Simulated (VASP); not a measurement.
OSZICAR of a VASP run on HgSe (atoms displaced from the space group 216 structure):

File OSZICAR:
```
       N       E                     dE             d eps       ncg     rms          rms(c)
DAV:   1     0.776292209683E+02    0.77629E+02   -0.64067E+03  3053   0.780E+02
DAV:   2    -0.154981100538E+01   -0.79179E+02   -0.75794E+02  3437   0.229E+02
DAV:   3    -0.436325854111E+01   -0.28134E+01   -0.28046E+01  3387   0.440E+01
DAV:   4    -0.437584051550E+01   -0.12582E-01   -0.12581E-01  3272   0.293E+00
DAV:   5    -0.437591290731E+01   -0.72392E-04   -0.72391E-04  3367   0.210E-01    0.758E+00
DAV:   6    -0.407887700776E+01    0.29704E+00   -0.61190E-01  4194   0.117E+01    0.594E+00
DAV:   7    -0.406787270136E+01    0.11004E-01   -0.12555E-01  3152   0.286E+00    0.266E+00
DAV:   8    -0.406686386489E+01    0.10088E-02   -0.15283E-02  3042   0.173E+00    0.212E-01
DAV:   9    -0.406670111889E+01    0.16275E-03   -0.20448E-03  3532   0.696E-01    0.884E-02
DAV:  10    -0.406670406527E+01   -0.29464E-05   -0.19510E-04  3117   0.201E-01    0.337E-02
DAV:  11    -0.406672049450E+01   -0.16429E-04   -0.51397E-05  2962   0.803E-02    0.151E-02
DAV:  12    -0.406671799293E+01    0.25016E-05   -0.13536E-05  3362   0.568E-02    0.495E-03
DAV:  13    -0.406671826799E+01   -0.27506E-06   -0.17031E-06  2487   0.870E-03
   1 F= -.40667183E+01 E0= -.40663601E+01  d E =-.716298E-03
```

**Question.** Which electronic solver shows in the log?

**Answer.** It is blocked Davidson (ALGO = Normal, or the opening steps of other solvers). The INCAR had ALGO = Normal.

**Question.** Can the final energy be trusted as converged?

**Answer.** The calculation finished and met its thresholds. It stopped with EDIFF = 1E-6, NELM = 100 (PBE GGA, plane waves, VASP's PBE PAW potentials (set 64)).

The structure comes from a computed database's HgSe entry; how it stands against other phases isn't given here. The cell was not relaxed at this level, atoms are displaced from their ideal sites.
